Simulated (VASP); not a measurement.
These are vdW-DF-cx, VASP's PBE PAW potentials (set 64) (plane waves; VASP 6.6.1) values and carry that method's errors.

VASP ran on this input.

POSCAR:
```
Mg3Sb2
14.4185330
  0.1585818197  -0.2746717800   0.0000000000
  0.1585818197   0.2746717800   0.0000000000
  0.0000000000   0.0000000000   0.4999999844
Mg Sb
3 2
direct
  0.0000000000   0.0000000000   1.0000000000
  0.3333330000   0.6666670000   0.6334048649
  0.6666670000   0.3333330000   0.3665951351
  0.3333330000   0.6666670000   0.2243877124
  0.6666670000   0.3333330000   0.7756122876
```

**INCAR**
```
SYSTEM = Mg3Sb2
PREC = Accurate
ENCUT = 520
EDIFF = 1E-7
NELM = 100
ALGO = Normal
LREAL = .FALSE.
LASPH = .TRUE.
ISMEAR = 0
SIGMA = 0.05
GGA = CX
LUSE_VDW = .TRUE.
AGGAC = 0.0
LMAXMIX = 4
LWAVE = .FALSE.
LCHARG = .FALSE.
LORBIT = 11
ICHARG = 11
```

### KPOINTS
```
k-points along high-symmetry lines
10
Line-mode
Reciprocal
  0.000000   0.000000   0.000000 ! GAMMA
  0.500000  -0.000000   0.000000 ! M

  0.500000  -0.000000   0.000000 ! M
  0.333333   0.333333   0.000000 ! K

  0.333333   0.333333   0.000000 ! K
  0.000000   0.000000   0.000000 ! GAMMA

  0.000000   0.000000   0.000000 ! GAMMA
  0.000000   0.000000   0.500000 ! A

  0.000000   0.000000   0.500000 ! A
  0.500000  -0.000000   0.500000 ! L

  0.500000  -0.000000   0.500000 ! L
  0.333333   0.333333   0.500000 ! H

  0.333333   0.333333   0.500000 ! H
  0.000000   0.000000   0.500000 ! A

  0.500000  -0.000000   0.500000 ! L
  0.500000  -0.000000   0.000000 ! M

  0.333333   0.333333   0.500000 ! H
  0.333333   0.333333   0.000000 ! K
```

POTCAR, in this order: Mg Sb (PBE.64 set). Program: vasp_std. Read from the step before: CHGCAR.

Output of the run:

### OSZICAR
```
       N       E                     dE             d eps       ncg     rms          rms(c)
DAV:   1     0.559481715043E+02    0.55948E+02   -0.52139E+03  2160   0.100E+03
DAV:   2    -0.199011388886E+01   -0.57938E+02   -0.54163E+02  2584   0.137E+02
DAV:   3    -0.607005558103E+01   -0.40799E+01   -0.37024E+01  2888   0.363E+01
DAV:   4    -0.616417363756E+01   -0.94118E-01   -0.93693E-01  2532   0.527E+00
DAV:   5    -0.616543010560E+01   -0.12565E-02   -0.12563E-02  2576   0.803E-01
DAV:   6    -0.616546026507E+01   -0.30159E-04   -0.30159E-04  2548   0.117E-01
DAV:   7    -0.616546130501E+01   -0.10399E-05   -0.10400E-05  2580   0.211E-02
DAV:   8    -0.616546134377E+01   -0.38764E-07   -0.38143E-07  2472   0.373E-03
   1 F= -.61654613E+01 E0= -.61654606E+01  d E =-.152684E-05
```

File OUTCAR:
```
 val. band max:        4.5014151512   @ k =   0.0000   0.0000   0.0000

 cond. band min:       4.7691136316   @ k =   0.3333   0.3333   0.0000



 k-point     1 :       0.0000    0.0000    0.0000
  band No.  band energies     occupation
      1      -5.8612      2.00000
      2      -4.5973      2.00000
      3      -0.4397      2.00000
      4       3.3485      2.00000
      5       3.3485      2.00000
      6       4.0569      2.00000
      7       4.0569      2.00000
      8       4.5014      1.99984
      9       5.6336      0.00000
     10       5.7214      0.00000
     11       7.5234      0.00000
     12       7.5234      0.00000

 k-point     2 :       0.0556    0.0000    0.0000
  band No.  band energies     occupation
      1      -5.8397      2.00000
      2      -4.5846      2.00000
      3      -0.4129      2.00000
      4       3.1091      2.00000
      5       3.2778      2.00000
      6       3.8160      2.00000
      7       4.0660      2.00000
      8       4.4726      2.00000
      9       5.8867      0.00000
     10       5.9310      0.00000
     11       7.3456      0.00000
     12       7.5726      0.00000

 k-point     3 :       0.1111    0.0000    0.0000
  band No.  band energies     occupation
      1      -5.7761      2.00000
      2      -4.5480      2.00000
      3      -0.3332      2.00000
      4       2.5766      2.00000
      5       3.1069      2.00000
      6       3.3261      2.00000
      7       4.0621      2.00000
      8       4.3805      2.00000
      9       6.2742      0.00000
     10       6.3527      0.00000
     11       7.1396      0.00000
     12       7.7140      0.00000

 k-point     4 :       0.1667    0.0000    0.0000
  band No.  band energies     occupation
      1      -5.6725      2.00000
      2      -4.4922      2.00000
      3      -0.2016      2.00000
      4       1.9676      2.00000
      5       2.7855      2.00000
      6       2.8979      2.00000
      7       4.0136      2.00000
...
```

The density is held fixed in this step, so its total energy and stress have no physical meaning. Unless said otherwise, spin-orbit coupling is left out, though it shifts the bands of the heavy elements here.

The compound is Mg3Sb2 in the a-la2o3 structure. It was relaxed first.
